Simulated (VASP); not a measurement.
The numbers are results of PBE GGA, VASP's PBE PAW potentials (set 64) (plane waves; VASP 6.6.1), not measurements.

Input for VASP

### INCAR
```
# general
SYSTEM = C
PREC   = Accurate
ENCUT  = 520   # plane-wave cut-off (eV)
LREAL  = .FALSE.   # projection in real space or not
LASPH  = .TRUE.   # aspherical one-centre terms

# electronic loop
EDIFF  = 1E-6   # SCF stop (eV)
NELM   = 100
ALGO   = Normal

# smearing
ISMEAR = 0   # Gaussian
SIGMA  = 0.05   # width (eV)

# functional
GGA    = PE   # PBE

# ions
IBRION = 2   # conjugate gradients
NSW    = 40   # most ionic steps
ISIF   = 2   # forces and stress, cell fixed
EDIFFG = -0.01

# output
LWAVE  = .FALSE.
LCHARG = .FALSE.
```

**KPOINTS**
```
K-points
0
gamma
10 10 10
```

### POSCAR
```
C
1
    0.0000000000     1.7835000000     1.7835000000
    1.7835000000     0.0000000000     1.7835000000
    1.7835000000     1.7835000000     0.0000000000
C
2
Direct
 -0.0196243342   0.0196243342   0.0476590973
  0.2500000000   0.2500000000   0.2500000000
```

POTCAR, in this order: C (PBE.64 set). Program: vasp_std.

Q: What does the run give for the energy per atom (σ→0)?

A: 
```
Quantity                        Value
---------------------  --------------
energy per atom (σ→0)  -9.093 eV/atom
```

OSZICAR:
```
...
DAV:   4    -0.181847440783E+02   -0.13034E-06   -0.24326E-06  8480   0.170E-02
   8 F= -.18184744E+02 E0= -.18184744E+02  d E =0.289444E-03
       N       E                     dE             d eps       ncg     rms          rms(c)
DAV:   1    -0.181852023206E+02   -0.45837E-03   -0.31156E-02  8112   0.173E+00    0.309E-02
DAV:   2    -0.181852060231E+02   -0.37026E-05   -0.17585E-04 11504   0.152E-01    0.179E-02
DAV:   3    -0.181852012186E+02    0.48045E-05   -0.16287E-05  8792   0.398E-02    0.180E-03
DAV:   4    -0.181852012703E+02   -0.51640E-07   -0.92748E-07  6120   0.105E-02
   9 F= -.18185201E+02 E0= -.18185201E+02  d E =-.167748E-03
```

The compound is C in the diamond structure. In the starting cell atoms are displaced from their ideal sites. This run relaxes the ions in a fixed cell.
